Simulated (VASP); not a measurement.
# Ca3PbS (Pm-3m) in VASP: further runs

Runs on Ca3PbS. Level: r2SCAN. Tasks: single point.

Everything below comes from runs of VASP 6.6.1. Logs are shortened: lines on timing, memory, paths and dates and some standing lists are left out, and cuts for length are marked.

### 1 The cell of the first run

It takes space group Pm-3m (No. 221, cubic). Conventional cell: a = 5.289 Å, b = 5.289 Å, c = 5.289 Å, α = 90.00°, β = 90.00°, γ = 90.00°. Pb (site symmetry m-3m) has 12 Ca at 3.74 Å and 8 S at 4.58 Å within 4.9 Å. Within 3.5 Å of S (site symmetry m-3m) lie 6 Ca at 2.64 Å. Within 3.5 Å of Ca (site symmetry 4/mmm) lie 2 S at 2.64 Å.

### 2 Single point, r2SCAN

Contents of POSCAR:

```
Ca3PbS
1.0
    5.2890218740      0.0000000000      0.0000000000
    0.0000000000      5.2890218740      0.0000000000
    0.0000000000      0.0000000000      5.2890218740
Pb S Ca
1 1 3
Direct
    0.0000000000      0.0000000000      0.0000000000
    0.5000000000      0.5000000000      0.5000000000
    0.5000000000      0.5000000000      0.0000000000
    0.0000000000      0.5000000000      0.5000000000
    0.5000000000      0.0000000000      0.5000000000
```

Contents of INCAR.step1:

```
SYSTEM = Ca3PbS
PREC = Accurate
ENCUT = 520
ISMEAR = 0
SIGMA = 0.05
LREAL = .FALSE.
LASPH = .TRUE.
NELM = 80
NBANDS = 33
GGA = PE
ALGO = Normal
EDIFF = 1E-4
LWAVE = .TRUE.
LCHARG = .FALSE.
```

Contents of INCAR.step2:

```
SYSTEM = Ca3PbS
PREC = Accurate
ENCUT = 520
EDIFF = 1E-7
ISMEAR = 0
SIGMA = 0.05
LREAL = .FALSE.
LASPH = .TRUE.
NELM = 80
ALGO = Normal
ISIF = 2
LWAVE = .FALSE.
LCHARG = .FALSE.
METAGGA = R2SCAN
LMIXTAU = .TRUE.
NBANDS = 33
ISTART = 1
```

Contents of KPOINTS:

```
regular mesh
0
G
  4 4 4
  0 0 0
```

Potentials or basis: VASP PAW PBE potentials, release 64 (Pb_d, S, Ca_sv).

Command:

```console
> cat potpaw_PBE.64/Pb_d/POTCAR potpaw_PBE.64/S/POTCAR potpaw_PBE.64/Ca_sv/POTCAR > POTCAR
> cp INCAR.step1 INCAR
> mpirun -np 1 vasp_std > vasp.out
> cp INCAR.step2 INCAR
> mpirun -np 1 vasp_std > vasp.out
```

OUTCAR:

```text
SYSTEM = Ca3PbS
   PREC = Accurate
   ENCUT = 520
   EDIFF = 1E-7
   ISMEAR = 0
   LREAL = .FALSE.
   LASPH = .TRUE.
   NELM = 80
   ISIF = 2
   METAGGA = R2SCAN
   ISTART = 1

 ion  position               nearest neighbor table
   1  0.000  0.000  0.000-
   2  0.500  0.500  0.500-   3 2.64   4 2.64   5 2.64   3 2.64   5 2.64   4 2.64
   3  0.500  0.500  0.000-   2 2.64   2 2.64
   4  0.000  0.500  0.500-   2 2.64   2 2.64
   5  0.500  0.000  0.500-   2 2.64   2 2.64

  LATTYP: Found a simple cubic cell.
 ALAT       =     5.2890218740

  Lattice vectors:

 A1 = (   5.2890218740,   0.0000000000,   0.0000000000)
 A2 = (   0.0000000000,   5.2890218740,   0.0000000000)
 A3 = (   0.0000000000,   0.0000000000,   5.2890218740)

Analysis of symmetry for initial positions (statically):
=====================================================================
 Subroutine PRICEL returns:
 Original cell was already a primitive cell.

 Routine SETGRP: Setting up the symmetry group for a
 simple cubic supercell.

 Subroutine GETGRP returns: Found 48 space group operations
 (whereof 48 operations were pure point group operations)
 out of a pool of 48 trial point group operations.

The static configuration has the point symmetry O_h .

Analysis of symmetry for dynamics (positions and initial velocities):
=====================================================================
 Subroutine PRICEL returns:
 Original cell was already a primitive cell.

 Routine SETGRP: Setting up the symmetry group for a
 simple cubic supercell.

 Subroutine GETGRP returns: Found 48 space group operations
 (whereof 48 operations were pure point group operations)
 out of a pool of 48 trial point group operations.

The dynamic configuration has the point symmetry O_h .

 Subroutine INISYM returns: Found 48 space group operations
 (whereof 48 operations are pure point group operations),
 and found     1 'primitive' translations

----------------------------------------------------------------------------------------

                                     Primitive cell

  volume of cell :     147.9538

  direct lattice vectors                    reciprocal lattice vectors
     5.289021874  0.000000000  0.000000000     0.189070876  0.000000000  0.000000000
     0.000000000  5.289021874  0.000000000     0.000000000  0.189070876  0.000000000
     0.000000000  0.000000000  5.289021874     0.000000000  0.000000000  0.189070876

  length of vectors
     5.289021874  5.289021874  5.289021874     0.189070876  0.189070876  0.189070876

  position of ions in fractional coordinates (direct lattice)
     0.000000000  0.000000000  0.000000000
     0.500000000  0.500000000  0.500000000
     0.500000000  0.500000000  0.000000000
     0.000000000  0.500000000  0.500000000
     0.500000000  0.000000000  0.500000000

  ion indices of the primitive-cell ions
   primitive index   ion index
                 1           1
                 2           2
                 3           3
                 4           4
                 5           5

----------------------------------------------------------------------------------------

 KPOINTS: regular mesh

Automatic generation of k-mesh.
 Grid dimensions read from file:
 generate k-points for:    4    4    4

 Generating k-lattice:

  Cartesian coordinates                     Fractional coordinates (reciprocal lattice)
     0.047267719  0.000000000  0.000000000     0.250000000  0.000000000  0.000000000
     0.000000000  0.047267719  0.000000000     0.000000000  0.250000000  0.000000000
     0.000000000  0.000000000  0.047267719     0.000000000  0.000000000  0.250000000

  Length of vectors
     0.047267719  0.047267719  0.047267719

  Shift w.r.t. Gamma in fractional coordinates (k-lattice)
     0.000000000  0.000000000  0.000000000

 Subroutine IBZKPT returns following result:
 ===========================================

 Found     10 irreducible k-points:

 Following reciprocal coordinates:
            Coordinates               Weight
  0.000000  0.000000  0.000000      1.000000
  0.250000  0.000000  0.000000      6.000000
  0.500000  0.000000  0.000000      3.000000
  0.250000  0.250000  0.000000     12.000000
  0.500000  0.250000  0.000000     12.000000
  0.500000  0.500000  0.000000      3.000000
  0.250000  0.250000  0.250000      8.000000
  0.500000  0.250000  0.250000     12.000000
  0.500000  0.500000  0.250000      6.000000
  0.500000  0.500000  0.500000      1.000000
   k-points           NKPTS =     10   k-points in BZ     NKDIM =     10   number of bands    NBANDS=     33
   number of dos      NEDOS =    301   number of ions     NIONS =      5
   total plane-waves  NPLWV =  64000
   dimension x,y,z NGX =    40 NGY =   40 NGZ =   40
   dimension x,y,z NGXF=    80 NGYF=   80 NGZF=   80
   ions per type =               1   1   3
   NGX,Y,Z   is equivalent  to a cutoff of  12.57, 12.57, 12.57 a.u.
   NGXF,Y,Z  is equivalent  to a cutoff of  25.15, 25.15, 25.15 a.u.
 SYSTEM =  Ca3PbS
   PREC   = accura    normal or accurate (medium, high low for compatibility)
   ISTART =      1    job   : 0-new  1-cont  2-samecut
   ICHARG =      0    charge: 1-file 2-atom 10-const
   ISPIN  =      1    spin polarized calculation?
   LNONCOLLINEAR =      F non collinear calculations
   LSORBIT =      F    spin-orbit coupling
   LASPH  =      T    aspherical Exc in radial PAW
   ENCUT  =  520.0 eV  38.22 Ry    6.18 a.u.   9.83  9.83  9.83*2*pi/ulx,y,z
   NELM   =     80;   NELMIN=  2; NELMDL=  0     # of ELM steps
   EDIFF  = 0.1E-06   stopping-criterion for ELM
   LREAL  =      F    real-space projection
   EDIFFG = 0.1E-05   stopping-criterion for IOM
   NSW    =      0    number of steps for IOM
   IBRION =     -1    ionic relax: 0-MD 1-quasi-New 2-CG
   NFREE  =      0    steps in history (QN), initial steepest desc. (CG)
   ISIF   =      2    stress and relaxation
   ISYM   =      2    0-nonsym 1-usesym 2-fastsym
   POTIM  = 0.5000    time-step for ionic-motion
   TEBEG  =    0.0;   TEEND  =   0.0 temperature during run
   PSTRESS=    0.0 pullay stress
   NELECT =      50.0000    total number of electrons
   NUPDOWN=      -1.0000    fix difference up-down
   EMIN   =  10.00;   EMAX   =-10.00  energy-range for DOS
   EFERMI =   0.00;   METHOD = LEGACY
   ISMEAR =     0;   SIGMA  =   0.05  broadening in eV -4-tet -1-fermi 0-gaus
   EFERMI_NEDOS =   21; number of points for ismear=-14 and -15
   IALGO  =     38    algorithm
   IMIX   =      4    mixing-type and parameters
     AMIX     =   0.40;   BMIX     =  1.00
     AMIX_MAG =   1.60;   BMIX_MAG =  1.00
  volume/ion in A,a.u.               =      29.59       199.69
  Fermi-wavevector in a.u.,A,eV,Ry     =   1.140310  2.154873 17.691739  1.300306
  Thomas-Fermi vector in A             =   2.277012
   LORBIT       =      0    0 simple, 1 ext, 2 COOP (PROOUT), +10 PAW based schemes
   METAGGA = R2SCAN    functional components
   LHFCALC =     F    Hartree Fock is set to
   AEXX    =    0.0000 exact exchange contribution
   IVDW    =     0    specifies the selected vdW correction
   LEPSILON=     F    determine dielectric tensor
   LRPA    =     F    only Hartree local field effects (RPA)
 non-spin polarized calculation
 Gauss-broadening in eV      SIGMA  =   0.05
  energy-cutoff  :      520.00
  volume of cell :      147.95
 maximum number of plane-waves:      4013
 NGX is ok and might be reduce to    40
   NGX = 19   NGY = 19   NGZ = 19

 number of electron      49.9999989 magnetization

 Free energy of the ion-electron system (eV)
  ---------------------------------------------------
  ext. energy  EPLUGINS =         0.00000000
  ---------------------------------------------------
  free energy    TOTEN  =       -91.65392115 eV

  energy without entropy =      -91.65391034  energy(sigma->0) =      -91.65391575

 E-fermi :   4.6595     XC(G=0):  -9.4446

 val. band max:        4.5423451988   @ k =   0.0000   0.0000   0.0000
 cond. band min:       4.7726089993   @ k =   0.0000   0.0000   0.0000
 fundamental gap:      0.2302638005
 Fermi energy:         4.6594650687

 k-point     1 :       0.0000    0.0000    0.0000
  band No.  band energies     occupation
      1     -39.2925      2.00000
      2     -39.2639      2.00000
      3     -39.2639      2.00000
      4     -19.5636      2.00000
      5     -19.5636      2.00000
      6     -19.5636      2.00000
[... 25 lines left out ...]
     32       7.3231      0.00000
     33       7.3231      0.00000

 k-point     2 :       0.2500    0.0000    0.0000
  band No.  band energies     occupation
      1     -39.2888      2.00000
      2     -39.2674      2.00000
      3     -39.2639      2.00000
      4     -19.5581      2.00000
      5     -19.5526      2.00000
      6     -19.5526      2.00000
[... 25 lines left out ...]
     32       7.3392      0.00000
     33       7.4397      0.00000

 k-point     3 :       0.5000    0.0000    0.0000
  band No.  band energies     occupation
      1     -39.2829      2.00000
      2     -39.2732      2.00000
      3     -39.2639      2.00000
      4     -19.5498      2.00000
      5     -19.5399      2.00000
      6     -19.5399      2.00000
[... 25 lines left out ...]
     32       7.1498      0.00000
     33       7.3261      0.00000

 k-point     4 :       0.2500    0.2500    0.0000
  band No.  band energies     occupation
      1     -39.2855      2.00000
      2     -39.2685      2.00000
      3     -39.2659      2.00000
      4     -19.6129      2.00000
      5     -19.5411      2.00000
      6     -19.4949      2.00000
[... 169 lines left out ...]
     32       7.4983      0.00000
     33       7.6899      0.00000

 k-point     9 :       0.5000    0.5000    0.2500
  band No.  band energies     occupation
      1     -39.2732      2.00000
      2     -39.2731      2.00000
      3     -39.2731      2.00000
      4     -19.7559      2.00000
      5     -19.4749      2.00000
      6     -19.4553      2.00000
[... 25 lines left out ...]
     32       7.1971      0.00000
     33       7.9127      0.00000

 k-point    10 :       0.5000    0.5000    0.5000
  band No.  band energies     occupation
      1     -39.2730      2.00000
      2     -39.2730      2.00000
      3     -39.2730      2.00000
      4     -19.8080      2.00000
      5     -19.4743      2.00000
      6     -19.4743      2.00000
[... 25 lines left out ...]
     32       7.1295      0.00000
     33       8.1831      0.00000

------------------------ aborting loop because EDIFF is reached ----------------------------------------

  FORCE on cell =-STRESS in cart. coord.  units (eV):
  Direction    XX          YY          ZZ          XY          YZ          ZX
  --------------------------------------------------------------------------------------
  -------------------------------------------------------------------------------------
  Total        0.7686136      0.7686136      0.7686136     -0.0000000      0.0000000      0.0000000
  in kB        8.3232422      8.3232422      8.3232422     -0.0000000      0.0000000      0.0000000
  external PRESSURE =       8.3232422 kB  Pullay stress =       0.0000000 kB

 VOLUME and BASIS-vectors are now :
 -----------------------------------------------------------------------------
  energy-cutoff  :      520.00
  volume of cell :      147.95
      direct lattice vectors                 reciprocal lattice vectors
     5.289021874  0.000000000  0.000000000     0.189070876  0.000000000  0.000000000
     0.000000000  5.289021874  0.000000000     0.000000000  0.189070876  0.000000000
     0.000000000  0.000000000  5.289021874     0.000000000  0.000000000  0.189070876

 POSITION                                       TOTAL-FORCE (eV/Angst)
 -----------------------------------------------------------------------------------
      0.00000      0.00000      0.00000         0.000000      0.000000      0.000000
      2.64451      2.64451      2.64451         0.000000      0.000000      0.000000
      2.64451      2.64451      0.00000         0.000000      0.000000      0.000000
      0.00000      2.64451      2.64451         0.000000      0.000000      0.000000
      2.64451      0.00000      2.64451         0.000000      0.000000      0.000000
 -----------------------------------------------------------------------------------
    total drift:                               -0.000000     -0.000000     -0.000000

  FREE ENERGIE OF THE ION-ELECTRON SYSTEM (eV)
  ---------------------------------------------------
  free  energy   TOTEN  =       -91.6539211504 eV

  energy  without entropy=      -91.6539103435  energy(sigma->0) =      -91.65391575
```

Run time: 3.5 min. Hardware: 1 thread of Intel Xeon 6975P-C, shared host; peak memory 0.28 GiB.

Results:

```
Free energy            : -91.6539 eV
Pressure               : 0.8 GPa
Band gap on the k mesh : 0.23 eV, direct
```

Caveat: the PAW data sets were made with another functional, which shifts forces and pressure a little; spin-orbit coupling is left out, which moves the levels of the heavy elements. A k mesh can miss the band edges.

[end of part 1 of 2]
